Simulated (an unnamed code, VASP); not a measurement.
## GaBi2BPt2 in two plane-wave programs

Wanted: the spread between two codes on one cell, functional and k mesh. The cell is invented: As first built, before any earlier steps moved the atoms (in the runner's words): it takes the Bi2Pt structure with some of its atoms replaced by other elements, volume scaled by an estimate. It may not be a known or stable phase. The cell is taken from a series of VASP runs on this material, whose earlier steps may have relaxed, scaled or displaced it; both programs get it as it stands.

Method: plane waves, with VASP 6.6.1 beside it; single point at PBEsol, in the unnamed code.

## (1) Starting point

Symmetry: P3m1, No. 156, trigonal system. Conventional cell: a = 3.627 Å, b = 3.627 Å, c = 10.320 Å, α = 90.00°, β = 90.00°, γ = 120.00°. Nearest to Bi lie 3 Pt at 2.92 Å and 3 Ga at 3.12 Å and 3 B at 3.16 Å. Nearest to Bi lie 3 Pt at 2.86 Å. Nearest to Pt lie 3 Ga at 2.48 Å and 3 Bi at 2.86 Å. Nearest to Pt lie 3 B at 2.12 Å and 3 Bi at 2.92 Å. Nearest to Ga lie 3 Pt at 2.48 Å and 3 Bi at 3.12 Å. B has 3 Pt at 2.12 Å nearest. As first built, before any earlier steps moved the atoms (in the runner's words): sites of the Bi2Pt structure (space group 164) filled with other elements, volume scaled by an estimate. Farther neighbours are not listed.

## (2) the unnamed code: single point, PBEsol

The unnamed code runs on its default PAW (the set named soft_2) files.

A single point gives forces, pressure and levels at one fixed geometry, so differences don't come from the geometry; what else differs is listed under the comparison.

Contents of input.yaml:

```yaml
crystal:
  lattice:
    - [7.2535368196, 0.0, 0.0]
    - [-3.6267684098, 6.2817475688, 0.0]
    - [0.0, 0.0, 10.3199197986]
  atoms:
    - { symbol: Bi, position: [0.333333335, 0.166666665, 0.865253835] }
    - { symbol: Bi, position: [0.333333335, 0.666666665, 0.865253835] }
    - { symbol: Bi, position: [0.833333335, 0.166666665, 0.865253835] }
    - { symbol: Bi, position: [0.833333335, 0.666666665, 0.865253835] }
    - { symbol: Bi, position: [0.333333335, 0.166666665, 0.3243224723] }
    - { symbol: Bi, position: [0.333333335, 0.666666665, 0.3243224723] }
    - { symbol: Bi, position: [0.833333335, 0.166666665, 0.3243224723] }
    - { symbol: Bi, position: [0.833333335, 0.666666665, 0.3243224723] }
    - { symbol: Pt, position: [0.0, 0.0, 0.5125513697] }
    - { symbol: Pt, position: [0.0, 0.5, 0.5125513697] }
    - { symbol: Pt, position: [0.5, 0.0, 0.5125513697] }
    - { symbol: Pt, position: [0.5, 0.5, 0.5125513697] }
    - { symbol: Pt, position: [0.0, 0.0, 0.062154884] }
    - { symbol: Pt, position: [0.0, 0.5, 0.062154884] }
    - { symbol: Pt, position: [0.5, 0.0, 0.062154884] }
    - { symbol: Pt, position: [0.5, 0.5, 0.062154884] }
    - { symbol: Ga, position: [0.166666665, 0.333333335, 0.6406137466] }
    - { symbol: Ga, position: [0.166666665, 0.833333335, 0.6406137466] }
    - { symbol: Ga, position: [0.666666665, 0.333333335, 0.6406137466] }
    - { symbol: Ga, position: [0.666666665, 0.833333335, 0.6406137466] }
    - { symbol: B, position: [0.166666665, 0.333333335, 0.0951036925] }
    - { symbol: B, position: [0.166666665, 0.833333335, 0.0951036925] }
    - { symbol: B, position: [0.666666665, 0.333333335, 0.0951036925] }
    - { symbol: B, position: [0.666666665, 0.833333335, 0.0951036925] }
hamiltonian:
  xc: pbesol
  pseudopotentials: { kind: paw }
kpoints:
  mp_grid: { grid: [6, 6, 4] }
scf:
  occupations: { method: methfessel_paxton, width: 0.2 }
  n_extra_bands: 10
output:
  forces: true
  stress: true
  eigenvalues: true
```

Launch:

```bash
$ dft run input.yaml --threads 4 --pin off --max-ram 18432MiB --backend cpu --events-out ev --progress --plain --runs-dir out
```

Numbers of over 12 decimals in the logs are rounded to 6 here.

What it wrote:

```text
scf.n_extra_bands = 10 over 164 filled bands (N_el = 328.0): the run solves 174 bands
Engine: dft, aarch64-unknown-linux-gnu
Pseudopotentials: kind: paw
Pseudopotential: Bi, paw, valence charge 15, recommended cutoff 420 eV (normal), Bi.paw
Pseudopotential: Pt, paw, valence charge 18, recommended cutoff 420 eV (normal), Pt.paw
Pseudopotential: Ga, paw, valence charge 13, recommended cutoff 420 eV (normal), Ga.paw
Pseudopotential: B, paw, valence charge 3, recommended cutoff 420 eV (normal), B.paw
Functional definition: PBEsol
  exchange = pbesol_x
  correlation = pbesol_c
Crystal: 24 atoms, lattice volume = 470.226 Å³
Basis set: ecut = 420 eV, 9131 PW (Γ), exchange–correlation on 100×100×144 points (8 copies of the dense FFT grid, shifted against one another)
Bands: 174, of which v1, the nominal top of the filled ones, is band 164 counted from 1 (163 counted from 0)
Symmetry: 24 space group operations
Space group: P3m1 (ITA 156), of the structure as read, at distance tolerance 7.8e-5 Å
k-points: 24 of 144 (time reversal used)
Non-local potential: Bi, projectors of the file, l = 0: 2, l = 1: 2, l = 2: 2, l = 3: 2
Non-local potential: Pt, projectors of the file, l = 0: 3, l = 1: 2, l = 2: 2, l = 3: 1
Non-local potential: Ga, projectors of the file, l = 0: 2, l = 1: 2, l = 2: 3, l = 3: 1
Non-local potential: B, projectors of the file, l = 0: 2, l = 1: 2, l = 2: 1
PAW form: soft (Blöchl's): semilocal exchange-correlation on the pseudo side does not see the compensation charge
PAW frozen core: Bi, regenerated for the run's functional, and the local potential with it (the file was generated under x = pbe(κ = 0.804, μ = 0.219515), c = pbe(β = 0.066725))
PAW frozen core: Pt, regenerated for the run's functional, and the local potential with it (the file was generated under x = pbe(κ = 0.804, μ = 0.219515), c = pbe(β = 0.066725))
PAW frozen core: Ga, regenerated for the run's functional, and the local potential with it (the file was generated under x = pbe(κ = 0.804, μ = 0.219515), c = pbe(β = 0.066725))
PAW frozen core: B, regenerated for the run's functional, and the local potential with it (the file was generated under x = pbe(κ = 0.804, μ = 0.219515), c = pbe(β = 0.066725))
PAW one-centre angular grid: Bi, 590 points (default); XC on 64 Gauss nodes
PAW one-centre angular grid: Pt, 590 points (default); XC on 64 Gauss nodes
PAW one-centre angular grid: Ga, 590 points (default); XC on 64 Gauss nodes
PAW one-centre angular grid: B, 110 points (default); XC on 64 Gauss nodes
Initial density: superposition of atomic densities (neutral atoms: chi_scale 0, normalization atom), corrected by the library's trained network
Initial wavefunctions: pseudopotential atomic-orbital guess
Functional: x = pbesol(κ = 0.804, μ = 0.123457), c = pbesol(β = 0.046)
SCF iter   1: F=—  HF=-212589.735935 eV  |F-HF|=—  |Δ(HF+E_count)|=         —  Δρ=6.86e-3  dr2=1.24e0  ethr=1.77e-3  ⟨swp⟩=5.0  Hψ=14890  notcnv=0
preconditioner: auto → Kerker (q_TF=auto, 2.569 Å⁻¹)  [metal: Δε(μ)=0.041 eV  Ē_g=12.713 eV  σ=0.200 eV  W_gap=0.17  n_scr=122 (ndim 8)  ℏωp=27.8 eV  f_vac=0.000  D(μ)=12.58/eV (n_scr^D=96)]
SCF iter   2: F=—  HF=-212589.658108 eV  |F-HF|=—  |Δ(HF+E_count)|=   7.78e-2  S|Δr|=    0.00e0  Δρ=2.90e-3  dr2=2.82e-1  ethr=3.78e-4  ⟨swp⟩=1.0  Hψ=5256  notcnv=0
SCF iter   3: F=—  HF=-212589.636971 eV  |F-HF|=—  |Δ(HF+E_count)|=   2.11e-2  S|Δr|=    0.00e0  Δρ=1.42e-3  dr2=9.70e-2  ethr=8.60e-5  ⟨swp⟩=1.2  Hψ=4163  notcnv=0
SCF iter   4: F=—  HF=-212589.627674 eV  |F-HF|=—  |Δ(HF+E_count)|=   9.30e-3  S|Δr|=    0.00e0  Δρ=5.98e-4  dr2=3.27e-3  ethr=2.96e-5  ⟨swp⟩=2.0  Hψ=4548  notcnv=0  defer=1
SCF iter   5: F=—  HF=-212589.627256 eV  |F-HF|=—  |Δ(HF+E_count)|=   4.18e-4  S|Δr|=    0.00e0  Δρ=3.30e-4  dr2=1.06e-3  ethr=9.97e-7  ⟨swp⟩=2.0  Hψ=6082  notcnv=0  defer=1
SCF iter   6: F=—  HF=-212589.627104 eV  |F-HF|=—  |Δ(HF+E_count)|=   1.51e-4  S|Δr|=    0.00e0  Δρ=1.01e-4  dr2=1.06e-4  ethr=3.22e-7  ⟨swp⟩=2.0  Hψ=6371  notcnv=0  defer=1
SCF iter   7: F=—  HF=-212589.627072 eV  |F-HF|=—  |Δ(HF+E_count)|=   3.21e-5  S|Δr|=    0.00e0  Δρ=4.33e-5  dr2=1.30e-5  ethr=3.22e-8  ⟨swp⟩=2.0  Hψ=6375  notcnv=0  defer=1
SCF iter   8: F=—  HF=-212589.627096 eV  |F-HF|=—  |Δ(HF+E_count)|=   2.32e-5  S|Δr|=    0.00e0  Δρ=1.51e-5  dr2=1.89e-6  ethr=3.97e-9  ⟨swp⟩=2.0  Hψ=6381  notcnv=0  defer=1
SCF iter   9: F=—  HF=-212589.627095 eV  |F-HF|=—  |Δ(HF+E_count)|=   1.83e-7  S|Δr|=    0.00e0  Δρ=5.01e-6  dr2=1.64e-7  ethr=5.76e-10  ⟨swp⟩=2.0  Hψ=6375  notcnv=0  defer=1
SCF iter  10: F=-212589.627095 eV  HF=-212589.627095 eV  |F-HF|=3.78e-8  |Δ(HF+E_count)|=   1.98e-8  S|Δr|=    0.00e0  Δρ=1.81e-6  dr2=4.40e-8  ethr=3.05e-11  ⟨swp⟩=6.8  Hψ=17130  notcnv=0
SCF 1 converged in 10 iterations: F = -212589.627095 eV  dr2 = 4.40e-8
  greatest PAW one-centre occupation: 1.000 electrons in one spin orbital (limit 2), on the Pt atom at site 15 (counted from 0), in its partial waves of l = 0
SCF converged after 10 iterations
Stability not checked: this state was not tested for a lower state beside it, because cold or Methfessel-Paxton smearing, or corrected tetrahedra, fill the levels in a way that the test cannot read (fill_not_monotonic; see scf.lower_state_search)
Free energy (F): -212589.627095 eV
Harris-Foulkes:  -212589.627095 eV  (|F-HF|=3.78e-8)
Internal energy: -212589.605767 eV  (E = F + TS)
E sigma→0 (E₀):  -212589.621763 eV
Entropy (-TS):   -0.021329 eV (-0.889 meV/atom)
Fermi energy:    14.230178 eV
--- Per-component energies (eV) ---
  E_band       = -2551.704976
  E_kinetic    = 8176.212800
  E_local      = -35897.250524  (includes V_loc(G=0)·N_el)
  E_nonlocal   = 7871.513303
  E_hartree    = 13772.659857
  E_xc         = -3692.351844
  E_vxc        = -3963.720924  (∫ρ·V_xc dr)
  E_paw        = -166704.476773  (= ΣΔE_a)
  E_vpaw       = -6283.792960  (= ΣTr[D̂ρ^β])
  E_aug_tail   = -0.002618  (compensation charges beyond the density's cutoff)
  E_ewald      = -36122.434590
  E_core_change = 6.524622  (= ΣΔE_core)
  E_smearing   = -0.021329  (= −TS)
  E_closure    = -0.000000  (closes the sum)
  Σ components = -212589.627095   (vs F -212589.627095, Δ=0.00e0)
--- Forces (eV/Å), atoms counted from 1 ---
  atom   1  Bi    -0.00000000    -0.00000000     0.10959273
  atom   2  Bi    -0.00000000    -0.00000000     0.10959273
  atom   3  Bi    -0.00000000    -0.00000000     0.10959273
  atom   4  Bi    -0.00000000    -0.00000000     0.10959273
  atom   5  Bi    -0.00000000    -0.00000000    -0.14898486
  atom   6  Bi    -0.00000000    -0.00000000    -0.14898486
  atom   7  Bi    -0.00000000    -0.00000000    -0.14898486
  atom   8  Bi    -0.00000000    -0.00000000    -0.14898486
  atom   9  Pt     0.00000000     0.00000000    -0.00171656
  atom  10  Pt     0.00000000     0.00000000    -0.00171656
  atom  11  Pt     0.00000000     0.00000000    -0.00171656
  atom  12  Pt     0.00000000     0.00000000    -0.00171656
  atom  13  Pt    -0.00000000    -0.00000000     0.04960682
  atom  14  Pt    -0.00000000    -0.00000000     0.04960682
  atom  15  Pt    -0.00000000    -0.00000000     0.04960682
  atom  16  Pt    -0.00000000    -0.00000000     0.04960682
  atom  17  Ga    -0.00000000    -0.00000000    -0.05476707
  atom  18  Ga    -0.00000000    -0.00000000    -0.05476707
  atom  19  Ga    -0.00000000    -0.00000000    -0.05476707
  atom  20  Ga    -0.00000000    -0.00000000    -0.05476707
  atom  21  B     -0.00000000    -0.00000000     0.04630587
  atom  22  B     -0.00000000    -0.00000000     0.04630587
  atom  23  B     -0.00000000    -0.00000000     0.04630587
  atom  24  B     -0.00000000    -0.00000000     0.04630587
  max |Σ_I F_I| component: 1.48e-4 eV/Å
--- Stress (GPa, compression-positive) ---
       -0.018293       0.000000      -0.000000
        0.000000      -0.018293      -0.000000
       -0.000000      -0.000000      -0.488749
  P = ⅓ Tr σ = -0.1751 GPa (-1.751 kbar)
--- Band table (eV; the first three rows and the last of 24) ---
  k-point 0: bands = [... 160 lower, 13.3424, 13.7501, 13.7501, 13.7501, 15.0542, 15.0542, 15.0542, 15.3229, ... 6 higher]
  k-point 1: bands = [... 160 lower, 13.2464, 13.8520, 13.8520, 13.8520, 14.3730, 15.2795, 15.2795, 15.2795, ... 6 higher]
  k-point 2: bands = [... 160 lower, 13.0255, 13.6649, 13.9773, 13.9773, 13.9773, 15.2233, 15.2233, 15.2233, ... 6 higher]
  k-point 23: bands = [... 160 lower, 13.8742, 13.8742, 14.0466, 14.0881, 14.4507, 14.4507, 14.4507, 14.7586, ... 6 higher]
```

Elapsed: 75 s, on 4 threads of Arm Neoverse V1, shared host; peak memory 2.8 GiB; 4.8 min of CPU time.

Reading the cycles: dr2 is the Hartree energy of the density residual (eV), the measure of convergence; HF is the Harris–Foulkes estimate of the energy, which meets the free energy F at convergence.

The run ends at a pressure of -0.18 GPa, with forces up to 0.15 eV/Å.

(Part 1 of 2 ends here.)

[Lines on the potential files, build, host, timing and source positions are cut from VASP's logs without a mark.]

[Logs are printed without paths, hosts, clocks, repeated set-up lines and the standing remarks that a program may print on its own settings, such as how far it seeks lower states.]

[Hosts, paths, dates, database ids (printed as entryN), source tags and the programs' standing remarks are cut or masked in the printed files.]
